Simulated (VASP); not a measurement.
The system is Na2B.

```
Na B
1.0
     4.07812    0.00000    0.00000
     0.00000    4.07812    0.00000
     0.00000    0.00000    2.68648
Na B
2 1
Direct
  0.00000 0.50000 0.50000
  0.50000 0.00000 0.50000
  0.00000 0.00000 0.00000
```

The cell was built by a generator and needn't be a form met in nature.

- Program: VASP 6.6.1
- Task: relaxation of cell and atoms
- Functional: PBE
- Potentials or basis: VASP PAW PBE potentials, release 64 (Na_pv, B)
- Cutoff: 600 eV
- k mesh: 7 × 7 × 10
- Occupations: methfessel-paxton, width 0.1 eV
- Spin: no spin polarisation

At the start: pressure 19.8 GPa; volume 14.89 Å³/atom.

Problem. How do energy, volume and symmetry change on relaxing?

Solution. Over 11 steps the energy falls by 355.8 meV/atom and the volume is 21.59 Å³/atom (+44.9 %); space group P4/mmm (No. 123, to 0.05 Å).

Step by step:
```tsv
step	energy change (eV)	largest force (eV/Å)	pressure (GPa)	volume (Å³)
1	0.0000	0.0000	19.79	44.68
2	-0.9054	0.0000	4.05	57.64
3	-1.0056	0.0000	0.99	63.42
4	-1.0168	0.0000	-0.22	66.41
5	-1.0166	0.0000	-0.46	66.91
6	-1.0369	0.0000	-0.45	66.68
7	-1.0620	0.0000	-0.48	66.14
8	-1.0207	0.0000	-0.23	64.72
9	-1.0652	0.0000	-0.46	65.93
10	-1.0656	0.0000	-0.46	65.84
11	-1.0673	0.0000	0.01	64.76
```

Final structure:
```
CELL_PARAMETERS angstrom
4.86570 0.00000 0.00000
0.00000 4.86570 0.00000
0.00000 0.00000 2.73539
ATOMIC_POSITIONS crystal
Na 0.00000 0.50000 0.50000
Na 0.50000 0.00000 0.50000
B 0.00000 0.00000 0.00000
```

Caveat: the volume moved by over 15 % at a fixed basis, so the end points are rough.

Cost: the PBE cell relaxation behind this (3 atoms in its input) took 2.8 min of wall time on one MPI rank of Intel Xeon Platinum 8375C (Ice Lake). The command was `mpirun -np 1 vasp_std > vasp.out`. The host was shared, so the time is rough.
